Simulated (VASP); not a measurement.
# AgSb2 (Fm-3m) in VASP: further runs

The runs below take AgSb2 through single point, with PBE.

Program: VASP 6.6.1. These are calculated values, not measurements. Logs are shortened: lines on timing, memory, paths and dates and some standing lists are left out, and cuts for length are marked.

## 1. The cell of the first run

The structure is cubic, space group Fm-3m (No. 225). Conventional cell: a = 6.918 Å, b = 6.918 Å, c = 6.918 Å, α = 90.00°, β = 90.00°, γ = 90.00°. Within 3.9 Å of Sb (site symmetry -43m) lie 4 Ag at 3.00 Å and 6 Sb at 3.46 Å. Ag (site symmetry m-3m) has 8 Sb at 3.00 Å within 3.9 Å.

## 2. Single point, PBE (27.59 Å³/atom)

Contents of INCAR:

```
SYSTEM = AgSb2
PREC = Accurate
ENCUT = 520
EDIFF = 1E-6
ISMEAR = 1
SIGMA = 0.15
LREAL = .FALSE.
LASPH = .TRUE.
NELM = 100
ALGO = Normal
ISIF = 2
LWAVE = .FALSE.
LCHARG = .TRUE.
GGA = PE
LELF = .TRUE.
LVHAR = .TRUE.
NBANDS = 18
```

Contents of KPOINTS:

```
Automatic mesh
0
G
  12 12 12
  0 0 0
```

Contents of POSCAR:

```
AgSb2
1.0
    0.0000000000      3.4587863444      3.4587863444
    3.4587863444      0.0000000000      3.4587863444
    3.4587863444      3.4587863444      0.0000000000
Sb Ag
2 1
Direct
    0.2500000000      0.2500000000      0.2500000000
    0.7500000000      0.7500000000      0.7500000000
    0.0000000000      0.0000000000      0.0000000000
```

Potentials or basis: VASP PAW PBE potentials, release 64 (Sb, Ag).

Run with:

```
$ cat potpaw_PBE.64/Sb/POTCAR potpaw_PBE.64/Ag/POTCAR > POTCAR
$ mpirun -np 1 vasp_std > vasp.out
```

OUTCAR:

```text
SYSTEM = AgSb2
   PREC = Accurate
   ENCUT = 520
   EDIFF = 1E-6
   ISMEAR = 1
   LREAL = .FALSE.
   LASPH = .TRUE.
   NELM = 100
   ISIF = 2
   GGA = PE

 ion  position               nearest neighbor table
   1  0.250  0.250  0.250-   3 3.00   3 3.00   3 3.00   3 3.00   2 3.46   2 3.46   2 3.46   2 3.46
                             2 3.46   2 3.46
   2  0.750  0.750  0.750-   3 3.00   3 3.00   3 3.00   3 3.00   1 3.46   1 3.46   1 3.46   1 3.46
                             1 3.46   1 3.46
   3  0.000  0.000  0.000-   2 3.00   2 3.00   2 3.00   1 3.00   2 3.00   1 3.00   1 3.00   1 3.00

  LATTYP: Found a face centered cubic cell.
 ALAT       =     6.9175726888

  Lattice vectors:

 A1 = (   0.0000000000,   3.4587863444,   3.4587863444)
 A2 = (   3.4587863444,   0.0000000000,   3.4587863444)
 A3 = (   3.4587863444,   3.4587863444,   0.0000000000)

Analysis of symmetry for initial positions (statically):
=====================================================================
 Subroutine PRICEL returns:
 Original cell was already a primitive cell.

 Routine SETGRP: Setting up the symmetry group for a
 face centered cubic supercell.

 Subroutine GETGRP returns: Found 48 space group operations
 (whereof 48 operations were pure point group operations)
 out of a pool of 48 trial point group operations.

The static configuration has the point symmetry O_h .

Analysis of symmetry for dynamics (positions and initial velocities):
=====================================================================
 Subroutine PRICEL returns:
 Original cell was already a primitive cell.

 Routine SETGRP: Setting up the symmetry group for a
 face centered cubic supercell.

 Subroutine GETGRP returns: Found 48 space group operations
 (whereof 48 operations were pure point group operations)
 out of a pool of 48 trial point group operations.

The dynamic configuration has the point symmetry O_h .

 Subroutine INISYM returns: Found 48 space group operations
 (whereof 48 operations are pure point group operations),
 and found     1 'primitive' translations

----------------------------------------------------------------------------------------

                                     Primitive cell

  volume of cell :      82.7563

  direct lattice vectors                    reciprocal lattice vectors
     0.000000000  3.458786344  3.458786344    -0.144559377  0.144559377  0.144559377
     3.458786344  0.000000000  3.458786344     0.144559377 -0.144559377  0.144559377
     3.458786344  3.458786344  0.000000000     0.144559377  0.144559377 -0.144559377

  length of vectors
     4.891462558  4.891462558  4.891462558     0.250384186  0.250384186  0.250384186

  position of ions in fractional coordinates (direct lattice)
     0.250000000  0.250000000  0.250000000
     0.750000000  0.750000000  0.750000000
     0.000000000  0.000000000  0.000000000

  ion indices of the primitive-cell ions
   primitive index   ion index
                 1           1
                 2           2
                 3           3

----------------------------------------------------------------------------------------

 KPOINTS: Automatic mesh

Automatic generation of k-mesh.
 Grid dimensions read from file:
 generate k-points for:   12   12   12

 Generating k-lattice:

  Cartesian coordinates                     Fractional coordinates (reciprocal lattice)
    -0.012046615  0.012046615  0.012046615     0.083333333  0.000000000  0.000000000
     0.012046615 -0.012046615  0.012046615     0.000000000  0.083333333  0.000000000
     0.012046615  0.012046615 -0.012046615     0.000000000  0.000000000  0.083333333

  Length of vectors
     0.020865349  0.020865349  0.020865349

  Shift w.r.t. Gamma in fractional coordinates (k-lattice)
     0.000000000  0.000000000  0.000000000

 Subroutine IBZKPT returns following result:
 ===========================================

 Found     72 irreducible k-points:

 Following reciprocal coordinates:
            Coordinates               Weight
  0.000000  0.000000  0.000000      1.000000
  0.083333  0.000000  0.000000      8.000000
  0.166667  0.000000  0.000000      8.000000
  0.250000  0.000000  0.000000      8.000000
  0.333333  0.000000  0.000000      8.000000
  0.416667  0.000000  0.000000      8.000000
[... 16 lines left out ...]
  0.500000  0.166667  0.000000     24.000000
 -0.416667  0.166667  0.000000     24.000000
 [... further k-points ...]
   k-points           NKPTS =     72   k-points in BZ     NKDIM =     72   number of bands    NBANDS=     18
   number of dos      NEDOS =    301   number of ions     NIONS =      3
   total plane-waves  NPLWV =  46656
   dimension x,y,z NGX =    36 NGY =   36 NGZ =   36
   dimension x,y,z NGXF=    72 NGYF=   72 NGZF=   72
   ions per type =               2   1
   NGX,Y,Z   is equivalent  to a cutoff of  12.24, 12.24, 12.24 a.u.
   NGXF,Y,Z  is equivalent  to a cutoff of  24.47, 24.47, 24.47 a.u.
 SYSTEM =  AgSb2
   PREC   = accura    normal or accurate (medium, high low for compatibility)
   ISTART =      0    job   : 0-new  1-cont  2-samecut
   ICHARG =      2    charge: 1-file 2-atom 10-const
   ISPIN  =      1    spin polarized calculation?
   LNONCOLLINEAR =      F non collinear calculations
   LSORBIT =      F    spin-orbit coupling
   LASPH  =      T    aspherical Exc in radial PAW
   ENCUT  =  520.0 eV  38.22 Ry    6.18 a.u.   9.09  9.09  9.09*2*pi/ulx,y,z
   NELM   =    100;   NELMIN=  2; NELMDL= -5     # of ELM steps
   EDIFF  = 0.1E-05   stopping-criterion for ELM
   LREAL  =      F    real-space projection
   EDIFFG = 0.1E-04   stopping-criterion for IOM
   NSW    =      0    number of steps for IOM
   IBRION =     -1    ionic relax: 0-MD 1-quasi-New 2-CG
   NFREE  =      0    steps in history (QN), initial steepest desc. (CG)
   ISIF   =      2    stress and relaxation
   ISYM   =      2    0-nonsym 1-usesym 2-fastsym
   POTIM  = 0.5000    time-step for ionic-motion
   TEBEG  =    0.0;   TEEND  =   0.0 temperature during run
   PSTRESS=    0.0 pullay stress
   NELECT =      21.0000    total number of electrons
   NUPDOWN=      -1.0000    fix difference up-down
   EMIN   =  10.00;   EMAX   =-10.00  energy-range for DOS
   EFERMI =   0.00;   METHOD = LEGACY
   ISMEAR =     1;   SIGMA  =   0.15  broadening in eV -4-tet -1-fermi 0-gaus
   EFERMI_NEDOS =   21; number of points for ismear=-14 and -15
   IALGO  =     38    algorithm
   IMIX   =      4    mixing-type and parameters
     AMIX     =   0.40;   BMIX     =  1.00
     AMIX_MAG =   1.60;   BMIX_MAG =  1.00
  volume/ion in A,a.u.               =      27.59       186.16
  Fermi-wavevector in a.u.,A,eV,Ry     =   1.036448  1.958603 14.615712  1.074225
  Thomas-Fermi vector in A             =   2.170839
   LORBIT       =      0    0 simple, 1 ext, 2 COOP (PROOUT), +10 PAW based schemes
   GGA     = PE    functional components
   LHFCALC =     F    Hartree Fock is set to
   AEXX    =    0.0000 exact exchange contribution
   IVDW    =     0    specifies the selected vdW correction
   LEPSILON=     F    determine dielectric tensor
   LRPA    =     F    only Hartree local field effects (RPA)
 non-spin polarized calculation
 Methfessel and Paxton  Order N= 1 SIGMA  =   0.15
  energy-cutoff  :      520.00
  volume of cell :       82.76
 maximum number of plane-waves:      2252
   NGX = 19   NGY = 19   NGZ = 19

 number of electron      21.0000005 magnetization

 Free energy of the ion-electron system (eV)
  ---------------------------------------------------
  ext. energy  EPLUGINS =         0.00000000
  ---------------------------------------------------
  free energy    TOTEN  =       -10.58834110 eV

  energy without entropy =      -10.58838846  energy(sigma->0) =      -10.58835689

 E-fermi :   6.7874     XC(G=0):  -9.8083

 val. band max:        6.7568968921   @ k =  -0.3333   0.0833   0.0000
 cond. band min:       6.7934438931   @ k =   0.4167   0.0000   0.0000
 fundamental gap:      0.0365470010
 Fermi energy:         6.7873774389

 k-point     1 :       0.0000    0.0000    0.0000
  band No.  band energies     occupation
      1      -4.7691      2.00000
      2       0.0671      2.00000
      3       1.1418      2.00000
      4       1.1418      2.00000
      5       1.1418      2.00000
      6       1.9226      2.00000
[... 10 lines left out ...]
     17       9.9633      0.00000
     18      13.0095      0.00000

 k-point     2 :       0.0833    0.0000    0.0000
  band No.  band energies     occupation
      1      -4.7117      2.00000
      2      -0.2067      2.00000
      3       1.1598      2.00000
      4       1.1598      2.00000
      5       1.4029      2.00000
      6       1.9180      2.00000
[... 10 lines left out ...]
     17      10.6005      0.00000
     18      13.2423      0.00000

 k-point     3 :       0.1667    0.0000    0.0000
  band No.  band energies     occupation
      1      -4.5416      2.00000
      2      -0.7133      2.00000
      3       1.2090      2.00000
      4       1.2090      2.00000
      5       1.8368      2.00000
      6       1.9078      2.00000
[... 10 lines left out ...]
     17      11.8692      0.00000
     18      13.8731      0.00000

 k-point     4 :       0.2500    0.0000    0.0000
  band No.  band energies     occupation
      1      -4.2652      2.00000
      2      -1.2580      2.00000
      3       1.2745      2.00000
      4       1.2745      2.00000
      5       1.9016      2.00000
      6       1.9016      2.00000
[... 10 lines left out ...]
     17      13.3386      0.00000
     18      14.7790      0.00000

 k-point     5 :       0.3333    0.0000    0.0000
  band No.  band energies     occupation
      1      -3.8947      2.00000
      2      -1.8077      2.00000
      3       1.3349      2.00000
      4       1.3349      2.00000
      5       1.9091      2.00000
      6       1.9091      2.00000
[... 10 lines left out ...]
     17      14.4381      0.00000
     18      15.8617      0.00000

 k-point     6 :       0.4167    0.0000    0.0000
  band No.  band energies     occupation
      1      -3.4527      2.00000
      2      -2.3498      2.00000
      3       1.3731      2.00000
      4       1.3731      2.00000
      5       1.9274      2.00000
      6       1.9274      2.00000
[... 10 lines left out ...]
     17      13.9290      0.00000
     18      15.6731      0.00000

 k-point     7 :       0.5000    0.0000    0.0000
  band No.  band energies     occupation
      1      -3.0799      2.00000
      2      -2.7547      2.00000
      3       1.3853      2.00000
      4       1.3853      2.00000
      5       1.9375      2.00000
      6       1.9375      2.00000
[... 10 lines left out ...]
     17      13.2589      0.00000
     18      15.0797      0.00000

 k-point     8 :       0.0833    0.0833    0.0000
  band No.  band energies     occupation
      1      -4.6927      2.00000
      2      -0.2717      2.00000
      3       1.1628      2.00000
      4       1.1628      2.00000
      5       1.4727      2.00000
      6       1.9049      2.00000
[... 10 lines left out ...]
     17      10.5819      0.00000
     18      13.0463      0.00000
[... 229 lines left out ...]
     17      11.3526      0.00000
     18      13.1542      0.00000

 k-point    20 :       0.2500    0.1667    0.0000
  band No.  band energies     occupation
      1      -4.2688      2.00000
      2      -1.1477      2.00000
      3       1.2825      2.00000
      4       1.2841      2.00000
      5       1.8057      2.00000
      6       1.9437      2.00000
[... 10 lines left out ...]
     17      12.1943      0.00000
     18      13.4691      0.00000

 k-point    21 :       0.3333    0.1667    0.0000
  band No.  band energies     occupation
      1      -3.9717      2.00000
      2      -1.5556      2.00000
      3       1.3467      2.00000
      4       1.3497      2.00000
      5       1.7813      2.00000
      6       1.9484      2.00000
[... 10 lines left out ...]
     17      13.3619      0.00000
     18      14.2025      0.00000

 k-point    22 :       0.4167    0.1667    0.0000
  band No.  band energies     occupation
      1      -3.5942      2.00000
      2      -2.0037      2.00000
      3       1.3807      2.00000
      4       1.4097      2.00000
      5       1.8012      2.00000
      6       1.9500      2.00000
[... 10 lines left out ...]
     17      14.0592      0.00000
     18      15.2161      0.00000

 k-point    23 :       0.5000    0.1667    0.0000
  band No.  band energies     occupation
      1      -3.1669      2.00000
      2      -2.4684      2.00000
      3       1.3804      2.00000
      4       1.4501      2.00000
      5       1.8552      2.00000
      6       1.9350      2.00000
[... 10 lines left out ...]
     17      13.9212      0.00000
     18      15.3569      0.00000

 k-point    24 :      -0.4167    0.1667    0.0000
  band No.  band energies     occupation
      1      -3.0143      2.00000
      2      -2.6352      2.00000
      3       1.3647      2.00000
      4       1.4668      2.00000
      5       1.8840      2.00000
      6       1.8962      2.00000
[... 10 lines left out ...]
     17      14.5071      0.00000
     18      15.6187      0.00000

 [... further k-points ...]

------------------------ aborting loop because EDIFF is reached ----------------------------------------

  FORCE on cell =-STRESS in cart. coord.  units (eV):
  Direction    XX          YY          ZZ          XY          YZ          ZX
  --------------------------------------------------------------------------------------
  -------------------------------------------------------------------------------------
  Total       -0.5141467     -0.5141467     -0.5141467     -0.0000000      0.0000000      0.0000000
  in kB       -9.9539717     -9.9539717     -9.9539717     -0.0000000      0.0000000      0.0000000
  external PRESSURE =      -9.9539717 kB  Pullay stress =       0.0000000 kB

 VOLUME and BASIS-vectors are now :
 -----------------------------------------------------------------------------
  energy-cutoff  :      520.00
  volume of cell :       82.76
      direct lattice vectors                 reciprocal lattice vectors
     0.000000000  3.458786344  3.458786344    -0.144559377  0.144559377  0.144559377
     3.458786344  0.000000000  3.458786344     0.144559377 -0.144559377  0.144559377
     3.458786344  3.458786344  0.000000000     0.144559377  0.144559377 -0.144559377

 POSITION                                       TOTAL-FORCE (eV/Angst)
 -----------------------------------------------------------------------------------
      1.72939      1.72939      1.72939        -0.000000     -0.000000     -0.000000
      5.18818      5.18818      5.18818         0.000000      0.000000      0.000000
      0.00000      0.00000      0.00000         0.000000     -0.000000      0.000000
 -----------------------------------------------------------------------------------
    total drift:                               -0.000000      0.000000      0.000000

  FREE ENERGIE OF THE ION-ELECTRON SYSTEM (eV)
  ---------------------------------------------------
  free  energy   TOTEN  =       -10.5883410999 eV

  energy  without entropy=      -10.5883884600  energy(sigma->0) =      -10.58835689
```

Run time: 34 s. Hardware: 1 thread of Intel Xeon 6975P-C (Granite Rapids), shared host; peak memory 0.27 GiB.

What came out:

| Quantity | Value |
| --- | --- |
| Free energy | -10.5883 eV |
| Pressure | -1.0 GPa |
| Band gap on the k mesh | zero (an odd number of electrons rules out a gap without spin polarisation) |

Caveat: spin-orbit coupling is left out, which moves the levels of the heavy elements.

[end of part 1 of 2]

The gap in the log of VASP goes by the Fermi energy; the results here count the filled bands.